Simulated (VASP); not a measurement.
# A VASP study of Zn2P (revPBE + D3): structure first, properties next, part 2 of 6

Aim: relax Zn2P, then compute properties on the relaxed cell. The cell is invented: other elements were put on sites of a known structure type. It may not be a known or stable phase.

VASP 6.6.1, plane waves and PAW; the level of theory is named at each step.

Still holding for the runs below: This run has no spin polarisation. Its electron count is odd, so without a moment it is a metal by construction. The k-mesh is coarse for a metal.

So far. Step 2 (Rough relaxation of the start cell): It ends with forces that vanish by symmetry and a pressure of -0.34 GPa.

The database entry behind the starting cell is an old determination (1945), so it need not match the best structure at ambient conditions.

### Step 3. Relaxing cell and atoms (revPBE + D3)

Level of this step: revPBE with D3; plane waves and PAW (Zn, P); invented cell (VASP).

Properties are meant for the cell that this level of theory prefers, so cell and atoms are relaxed first (ISIF = 3) until forces and stress are small; EDIFFG sets the threshold.

Input file INCAR:

```
SYSTEM = Zn2P
PREC = Accurate
ENCUT = 400
EDIFF = 1E-06
NELM = 100
ISMEAR = -1
SIGMA = 0.05
LREAL = .FALSE.
ALGO = Normal
GGA = RE
IVDW = 11
NBANDS = 20
LORBIT = 11
LWAVE = .FALSE.
LCHARG = .FALSE.
IBRION = 2
NSW = 60
ISIF = 3
EDIFFG = -0.01
```

Input file POSCAR:

```
Zn2P
1.0
    0.0000000000      2.9113653436      2.9113653436
    2.9113653436      0.0000000000      2.9113653436
    2.9113653436      2.9113653436      0.0000000000
Zn P
2 1
Direct
    0.7500000000      0.7500000000      0.7500000000
    0.5000000000      0.5000000000      0.5000000000
    0.0000000000      0.0000000000      0.0000000000
```

Input file KPOINTS:

```
Automatic mesh
0
Gamma
7 7 7
0 0 0
```

PAW data sets: Zn and P (PBE family, release 64).

Command:

```sh
$ mpirun -np 1 vasp_std
```

Output:

```text
[banner, memory and clock lines left out]
running    1 mpi-ranks, on    1 nodes
 distrk:  each k-point on    1 cores,    1 groups
 distr:  one band on    1 cores,    1 groups

 POSCAR found type information on POSCAR ZnP
 POSCAR found :  2 types and       3 ions
 [... a notice as in an earlier step ...]

 LDA part: xc-table for (Slater+PW92), standard interpolation
 POSCAR, INCAR and KPOINTS ok, starting setup
 FFT: planning ... GRIDC
 FFT: planning ... GRID_SOFT
 FFT: planning ... GRID
 WAVECAR not read
 entering main loop
       N       E                     dE             d eps       ncg     rms          rms(c)
DAV:   1     0.131526605602E+03    0.13153E+03   -0.12115E+04   800   0.160E+03
DAV:   2     0.605115260022E+00   -0.13092E+03   -0.12725E+03   804   0.303E+02
DAV:   3    -0.651398344859E+01   -0.71191E+01   -0.70502E+01   900   0.764E+01
DAV:   4    -0.661596012419E+01   -0.10198E+00   -0.10176E+00   892   0.875E+00
DAV:   5    -0.661727477228E+01   -0.13146E-02   -0.13145E-02   940   0.953E-01    0.688E+00
DAV:   6    -0.615662940568E+01    0.46065E+00   -0.17451E+00  1044   0.333E+01    0.522E+00
DAV:   7    -0.614730710978E+01    0.93223E-02   -0.28682E-01   920   0.956E+00    0.255E+00
DAV:   8    -0.614489483027E+01    0.24123E-02   -0.43086E-02   888   0.542E+00    0.585E-01
DAV:   9    -0.614410364930E+01    0.79118E-03   -0.78088E-03   940   0.381E+00    0.106E-01
DAV:  10    -0.614422602395E+01   -0.12237E-03   -0.18353E-03   992   0.911E-01    0.817E-02
DAV:  11    -0.614430641935E+01   -0.80395E-04   -0.38278E-04  1072   0.659E-01    0.286E-02
DAV:  12    -0.614429523064E+01    0.11189E-04   -0.15022E-04  1020   0.390E-01    0.104E-02
DAV:  13    -0.614429982544E+01   -0.45948E-05   -0.29501E-05   888   0.576E-02    0.114E-02
DAV:  14    -0.614429983884E+01   -0.13402E-07   -0.28156E-06   820   0.786E-02
   1 F= -.77027818E+01 E0= -.76944670E+01  d E =-.770278E+01
 curvature:   0.00 expect dE= 0.000E+00 dE for cont linesearch  0.000E+00
 trial: gam= 0.00000 g(F)=  0.590E-45 g(S)=  0.119E-03 ort = 0.000E+00 (trialstep = 0.100E+01)
 search vector abs. value=  0.119E-03
 bond charge predicted
       N       E                     dE             d eps       ncg     rms          rms(c)
DAV:   1    -0.614175594726E+01    0.25439E-02   -0.24066E-02   892   0.298E+00    0.325E-01
DAV:   2    -0.613997972624E+01    0.17762E-02   -0.70252E-03   876   0.204E+00    0.116E-01
DAV:   3    -0.613979403089E+01    0.18570E-03   -0.18946E-04   976   0.345E-01    0.606E-02
DAV:   4    -0.613973558442E+01    0.58446E-04   -0.64929E-05  1168   0.192E-01    0.159E-02
DAV:   5    -0.613973142549E+01    0.41589E-05   -0.86688E-06  1008   0.995E-02    0.678E-03
DAV:   6    -0.613973079386E+01    0.63163E-06   -0.42875E-06   856   0.243E-02
   2 F= -.77028951E+01 E0= -.76946045E+01  d E =-.113239E-03
 trial-energy change:   -0.000113  1 .order   -0.000055   -0.000119    0.000008
 step:   0.9823(harm=  0.9345)  dis= 0.00000  next Energy=    -7.702895 (dE=-0.113E-03)
 reached required accuracy - stopping structural energy minimisation
```

Elapsed: 34 s, on 1 MPI rank of Intel Xeon Platinum 8488C (Sapphire Rapids), shared host; peak memory 0.16 GiB.

Parts of OUTCAR (step 3):

```text
  LATTYP: Found a face centered cubic cell.
 ALAT       =     5.8227306872

The static configuration has the point symmetry T_d .

 Found     20 irreducible k-points:

   k-points           NKPTS =     20   k-points in BZ     NKDIM =     20   number of bands    NBANDS=     20

   dimension x,y,z NGX =    28 NGY =   28 NGZ =   28
   dimension x,y,z NGXF=    56 NGYF=   56 NGZF=   56

   ENCUT  =  400.0 eV  29.40 Ry    5.42 a.u.   6.71  6.71  6.71*2*pi/ulx,y,z

   NELECT =      29.0000    total number of electrons

 Edisp (eV)   -1.55848

 E-fermi :   4.8106

 k-point     1 :       0.0000    0.0000    0.0000
  band No.  band energies     occupation
    ...
     11      -2.6262      2.00000
     12       2.6739      2.00000
     13       3.5183      2.00000
     14       3.5183      2.00000
     15       3.5183      2.00000
     16       7.5904      0.00000
     17       7.5904      0.00000
     18       7.5904      0.00000
     19      10.8356      0.00000
     20      11.1135      0.00000

 k-point     2 :       0.1429    0.0000    0.0000
  band No.  band energies     occupation
    ...
     11      -2.6260      2.00000
     12       1.2315      2.00000
     13       3.3755      2.00000
     14       3.3755      2.00000
     15       4.3058      1.99992
     16       7.3053      0.00000
     17       7.6246      0.00000
     18       7.6246      0.00000
     19      10.3926      0.00000
     20      10.3926      0.00000

 Edisp (eV)   -1.56316

  Total       0.00348     0.00348     0.00348     0.00000     0.00000    -0.00000
  in kB       0.11312     0.11312     0.11312     0.00000     0.00000    -0.00000
  external pressure =        0.11 kB  Pullay stress =        0.00 kB

  energy-cutoff  :      400.00
  volume of cell :       49.24
      direct lattice vectors                 reciprocal lattice vectors
     0.000000000  2.909043710  2.909043710    -0.171877789  0.171877789  0.171877789
     2.909043710  0.000000000  2.909043710     0.171877789 -0.171877789  0.171877789
     2.909043710  2.909043710  0.000000000     0.171877789  0.171877789 -0.171877789

 POSITION                                       TOTAL-FORCE (eV/Angst)
 -----------------------------------------------------------------------------------
      4.36357      4.36357      4.36357        -0.000000     -0.000000      0.000000
      2.90904      2.90904      2.90904         0.000000      0.000000     -0.000000
      5.81809      2.90904      2.90904        -0.000000     -0.000000      0.000000
 -----------------------------------------------------------------------------------
    total drift:                               -0.000001     -0.000001     -0.000002

  FREE ENERGIE OF THE ION-ELECTRON SYSTEM (eV)
  ---------------------------------------------------
  free  energy   TOTEN  =        -7.7028950522 eV

  energy  without entropy=       -7.6863139116  energy(sigma->0) =       -7.69460448

 total charge
# of ion       s       p       d       tot
------------------------------------------
    1        0.582   0.550   9.748  10.880
    2        0.642   0.360   9.748  10.750
    3        1.095   1.332   0.000   2.427
--------------------------------------------------
tot          2.319   2.242  19.495  24.056

[... 2 parts as in an earlier step ...]

[... 7 further parts left out ...]
```

CONTCAR:

```
Zn2P
   1.00000000000000
     0.0000000000000000    2.9090437100580084    2.9090437100580084
     2.9090437100580084    0.0000000000000000    2.9090437100580084
     2.9090437100580084    2.9090437100580084    0.0000000000000000
  Zn              P
     2     1
Direct
     0.7500000000000000    0.7500000000000000    0.7500000000000000
     0.5000000000000000    0.5000000000000000    0.5000000000000000
     0.0000000000000000    1.0000000000000000    1.0000000000000000
```

Little changed from the start: no atom moved by 0.005 Å and no cell edge by 0.1 %.

Numbers from this step:

```yaml
irreducible_k_points: 20
free_energy_toten: -7.703 eV
energy_at_zero_smearing: -7.695 eV
fermi_energy: 4.811 eV
pressure: 0.01131 GPa
scf_cycles_over_all_ionic_steps: 20
```

It ends with forces that vanish by symmetry and a pressure of 0.01 GPa.

### Step 4. Density, ELF and potential (revPBE + D3)

A single point on the relaxed cell gives a clean self-consistent state, with density, ELF and potential written out.

INCAR: that of step 3 with these lines changed.

```diff
@@ -14,6 +14,5 @@
 LWAVE = .FALSE.
-LCHARG = .FALSE.
-IBRION = 2
-NSW = 60
-ISIF = 3
-EDIFFG = -0.01
+LCHARG = .TRUE.
+ISIF = 2
+LELF = .TRUE.
+LVHAR = .TRUE.
```

Input file POSCAR:

```
Zn2P
1.0
    0.0000000000      2.9090437101      2.9090437101
    2.9090437101      0.0000000000      2.9090437101
    2.9090437101      2.9090437101      0.0000000000
Zn P
2 1
Direct
    0.7500000000      0.7500000000      0.7500000000
    0.5000000000      0.5000000000      0.5000000000
    0.0000000000      0.0000000000      0.0000000000
```

KPOINTS is that of step 3.

Command:

```sh
$ mpirun -np 1 vasp_std
```

Output:

```text
[... set-up lines as in an earlier step ...]
 entering main loop
       N       E                     dE             d eps       ncg     rms          rms(c)
DAV:   1     0.132329333248E+03    0.13233E+03   -0.11939E+04   800   0.163E+03
DAV:   2     0.640998252369E+00   -0.13169E+03   -0.12812E+03   808   0.300E+02
DAV:   3    -0.650702224741E+01   -0.71480E+01   -0.70709E+01   904   0.767E+01
DAV:   4    -0.661202904265E+01   -0.10501E+00   -0.10492E+00   868   0.889E+00
DAV:   5    -0.661331127931E+01   -0.12822E-02   -0.12821E-02   956   0.927E-01    0.692E+00
DAV:   6    -0.615207862963E+01    0.46123E+00   -0.17468E+00  1044   0.334E+01    0.524E+00
DAV:   7    -0.614261010101E+01    0.94685E-02   -0.28740E-01   916   0.960E+00    0.256E+00
DAV:   8    -0.614018761606E+01    0.24225E-02   -0.43357E-02   896   0.545E+00    0.586E-01
DAV:   9    -0.613938769348E+01    0.79992E-03   -0.78538E-03   936   0.382E+00    0.106E-01
DAV:  10    -0.613950987933E+01   -0.12219E-03   -0.18471E-03   984   0.911E-01    0.816E-02
DAV:  11    -0.613958982609E+01   -0.79947E-04   -0.38402E-04  1068   0.661E-01    0.284E-02
DAV:  12    -0.613957865313E+01    0.11173E-04   -0.15065E-04  1040   0.389E-01    0.103E-02
DAV:  13    -0.613958316624E+01   -0.45131E-05   -0.28823E-05   896   0.561E-02    0.112E-02
DAV:  14    -0.613958317608E+01   -0.98421E-08   -0.27570E-06   816   0.778E-02
   1 F= -.77027474E+01 E0= -.76944568E+01  d E =-.165813E-01
```

Elapsed: 21 s, on 1 MPI rank; peak memory 0.16 GiB.

Parts of OUTCAR (step 4):

```text
  LATTYP: Found a face centered cubic cell.
 ALAT       =     5.8180874202

The static configuration has the point symmetry T_d .

 Found     20 irreducible k-points:

   NELECT =      29.0000    total number of electrons

 E-fermi :   4.8105

 k-point     1 :       0.0000    0.0000    0.0000
  band No.  band energies     occupation
    ...
     11      -2.6268      2.00000
     12       2.6738      2.00000
     13       3.5182      2.00000
     14       3.5182      2.00000
     15       3.5182      2.00000
     16       7.5903      0.00000
     17       7.5904      0.00000
     18       7.5904      0.00000
     19      10.8351      0.00000
     20      11.1135      0.00000

 k-point     2 :       0.1429    0.0000    0.0000
  band No.  band energies     occupation
    ...
     11      -2.6266      2.00000
     12       1.2313      2.00000
     13       3.3753      2.00000
     14       3.3753      2.00000
     15       4.3057      1.99992
     16       7.3052      0.00000
     17       7.6245      0.00000
     18       7.6245      0.00000
     19      10.3925      0.00000
     20      10.3925      0.00000

 Edisp (eV)   -1.56316

  Total       0.00426     0.00426     0.00426    -0.00000     0.00000    -0.00000
  in kB       0.13875     0.13875     0.13875    -0.00000     0.00000    -0.00000
  external pressure =        0.14 kB  Pullay stress =        0.00 kB

 POSITION                                       TOTAL-FORCE (eV/Angst)
 -----------------------------------------------------------------------------------
      4.36357      4.36357      4.36357         0.000000     -0.000000      0.000000
      2.90904      2.90904      2.90904         0.000000      0.000000     -0.000000
      0.00000      0.00000      0.00000        -0.000000     -0.000000     -0.000000
 -----------------------------------------------------------------------------------
    total drift:                               -0.000001     -0.000001     -0.000002

  FREE ENERGIE OF THE ION-ELECTRON SYSTEM (eV)
  ---------------------------------------------------
  free  energy   TOTEN  =        -7.7027474343 eV

  energy  without entropy=       -7.6861661626  energy(sigma->0) =       -7.69445680

 total charge
# of ion       s       p       d       tot
------------------------------------------
    1        0.582   0.550   9.748  10.880
    2        0.642   0.360   9.748  10.749
    3        1.095   1.332   0.000   2.427
--------------------------------------------------
tot          2.319   2.242  19.495  24.056

[... 6 parts as in an earlier step ...]

[... 6 further parts left out ...]
```

This step gave:

- SCF cycles: 14
- energy at zero smearing: -7.694 eV
- pressure: 0.01388 GPa

Valence electrons inside each PAW sphere by angular momentum. Sphere charges, by row:

```
atom  s (e)  p (e)  d (e)  tot (e)
 Zn1  0.582   0.55  9.748    10.88
 Zn2  0.642   0.36  9.748    10.75
  P3  1.095  1.332      0    2.427
```

Valence density in the ac plane of the conventional cell at fractional y = 0.000, with atoms of Zn and P within 0.2 Å of it. It is the smooth field of the valence electrons, not physical close to the nuclei.

Ten steps, logarithmic in the rise over the least value, from '_' (0 e/Å³) to '@' (16 e/Å³), each cell a mean:
```
::----::::::++%%@@##--::::----::
------::::::--++**==::::::::----
--::::......::::::::::....::::--
::::........::::::::........::::
::::........::::::::::......::::
==--::....::--------::::..::::--
%%**--::::::----------::::::==##
@@%%==::::----::__----::::::**@@
@@##--::::----::::----::::::++%%
**==::::::::----------::::::--++
::::::....::::----::::......::::
::::........::::::::........::::
::::::......::::::::........::::
----::::..::::--==--::....::----
------::::::==##%%**--::::::----
__----::::::**@@@@%%==::::----::
```
Columns run along a (5.8 Å), rows up along c (5.8 Å), edges of the conventional cell, whose origin can differ from the input's. Atoms in or near the plane, at fractional coordinates: Zn at (0.50, 0.00), Zn at (0.00, 0.50), P at (0.00, 0.00), P at (0.50, 0.50).

Electrostatic potential energy in the ac plane of the conventional cell at fractional y = 0.000, with atoms of Zn and P within 0.2 Å of it. With pseudopotentials it is smooth inside the atoms' cores, unlike the true potential.

Ten even steps from '0' (-84 eV) to '9' (1 eV), each cell a mean:
```
0279998888899950
4699998888999985
8999999999999999
9999999999999999
9999999999999999
8899999778999998
8889996214899988
8889984001799988
8889995002799988
8899998546999988
9999999989999999
9999999999999999
9999999999999999
7899999888999997
1489998888899962
0179998888899840
```
Columns run along a (5.8 Å; values clipped at the 3rd and 97th percentile), rows up along c (5.8 Å), edges of the conventional cell, whose origin can differ from the input's. Atoms in or near the plane, at fractional coordinates: Zn at (0.50, 0.00), Zn at (0.00, 0.50), P at (0.00, 0.00), P at (0.50, 0.50).

ELF in the ac plane of the conventional cell at fractional y = 0.000, with atoms of Zn and P within 0.2 Å of it. It is the smooth field of the valence electrons, not physical close to the nuclei.

Values, 16 rows by 16 columns, each cell a mean:
```
0.47 0.70 0.79 0.60 0.31 0.22 0.15 0.04 0.03 0.09 0.21 0.24 0.46 0.73 0.77 0.55
0.76 0.79 0.73 0.49 0.28 0.22 0.21 0.15 0.14 0.20 0.22 0.25 0.38 0.64 0.78 0.77
0.75 0.70 0.54 0.33 0.23 0.23 0.22 0.22 0.22 0.22 0.23 0.23 0.27 0.45 0.64 0.73
0.47 0.42 0.32 0.22 0.19 0.23 0.28 0.31 0.31 0.30 0.26 0.21 0.20 0.27 0.38 0.46
0.24 0.25 0.24 0.21 0.22 0.33 0.49 0.60 0.62 0.55 0.41 0.26 0.21 0.23 0.25 0.24
0.20 0.22 0.22 0.24 0.32 0.54 0.73 0.79 0.79 0.76 0.64 0.41 0.26 0.23 0.22 0.21
0.07 0.15 0.22 0.25 0.42 0.70 0.79 0.70 0.65 0.76 0.76 0.55 0.30 0.22 0.20 0.09
0.04 0.07 0.20 0.24 0.47 0.75 0.76 0.47 0.34 0.65 0.79 0.62 0.31 0.22 0.14 0.03
0.03 0.09 0.21 0.24 0.46 0.73 0.77 0.55 0.47 0.70 0.79 0.60 0.31 0.22 0.15 0.04
0.14 0.20 0.22 0.25 0.38 0.64 0.78 0.77 0.76 0.79 0.73 0.49 0.28 0.22 0.21 0.15
0.22 0.22 0.23 0.23 0.27 0.45 0.64 0.73 0.75 0.70 0.54 0.33 0.23 0.23 0.22 0.22
0.31 0.30 0.26 0.21 0.20 0.27 0.38 0.46 0.47 0.42 0.32 0.22 0.19 0.23 0.28 0.31
0.62 0.55 0.41 0.26 0.21 0.23 0.25 0.24 0.24 0.25 0.24 0.21 0.22 0.33 0.49 0.60
0.79 0.76 0.64 0.41 0.26 0.23 0.22 0.21 0.20 0.22 0.22 0.24 0.32 0.54 0.73 0.79
0.65 0.76 0.76 0.55 0.30 0.22 0.20 0.09 0.07 0.15 0.22 0.25 0.42 0.70 0.79 0.70
0.34 0.65 0.79 0.62 0.31 0.22 0.14 0.03 0.04 0.07 0.20 0.24 0.47 0.75 0.76 0.47
```
Columns run along a (5.8 Å), rows up along c (5.8 Å), edges of the conventional cell, whose origin can differ from the input's. Atoms in or near the plane, at fractional coordinates: Zn at (0.50, 0.00), Zn at (0.00, 0.50), P at (0.00, 0.00), P at (0.50, 0.50).

In this run the pressure is 0.01 GPa, small enough to go on.

[end of part 2 of 6]

[Lines on the potential files, build, host, timing and source positions are cut from VASP's logs without a mark.]

[Logs are printed without paths, hosts, clocks, repeated set-up lines and the standing remarks that a program may print on its own settings, such as how far it seeks lower states.]

[Hosts, paths, dates, database ids (printed as entryN), source tags and the programs' standing remarks are cut or masked in the printed files.]

[A measured line is paired with the nearest computed mode of its activity, which favours agreement.]

[In band tables of VASP the shares of atoms and orbitals are scaled to a sum of 1 inside the atoms' spheres.]
